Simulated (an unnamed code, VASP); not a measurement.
# One calculation of TaO, two programs

```
CELL_PARAMETERS angstrom
2.11002 -2.11003 0.00000
2.11002 2.11003 0.00000
0.00000 0.00000 2.88847
ATOMIC_POSITIONS crystal
Ta 0.50000 0.50000 0.25000
O 0.00000 0.00000 0.25000
```

Alike in both runs: functional PBE; k mesh 6 × 6 × 6; occupations gaussian, width 0.1 eV; no spin polarisation.

The unnamed code relaxed the structure, and its values are those at the end. VASP's run is a single point on that final structure, the one shown.

|  | VASP | unnamed code |
| --- | --- | --- |
| version | VASP 6.6.1 | unnamed code |
| potentials or method | VASP PAW PBE potentials, release 64 (Ta_pv, O) | scalar-relativistic, plane waves, PAW |
| plane-wave cutoff (eV) | 520 | 420 |
| valence electrons in the cell | 17 | 19 |

|  | VASP | unnamed code | unnamed code less VASP |
| --- | --- | --- | --- |
| gap on the k mesh at the Fermi level (eV) | none | none | - |
| pressure (GPa) | 0.5 | 0.0 | -0.45 |

A gap of «none» marks a metal or a gap that the smearing closes. The two sets of potentials don't hold the same shells in valence.

Caveats: the k mesh is coarse (spacing up to 0.36 Å⁻¹), so the values aren't converged; an odd number of electrons without spin polarisation forces a metal; a magnetic or distorted state may lie lower. Spin-orbit coupling is left out, which matters for the levels of Ta.

Time and hardware:

- unnamed code: 48 s of wall time on 1 thread of an Intel Xeon at 2.5 GHz (Skylake/Cascade Lake), started by `dft run input.yaml --threads 1 --pin off --max-ram 2560MiB --backend cpu --events-out ev --progress --plain --runs-dir out`.

Each run was timed once on a host shared with other jobs, which can slow it. The unnamed code's time covers its whole relaxation, of 10 steps. The unnamed code was a development build. These times show the scale of the cost.
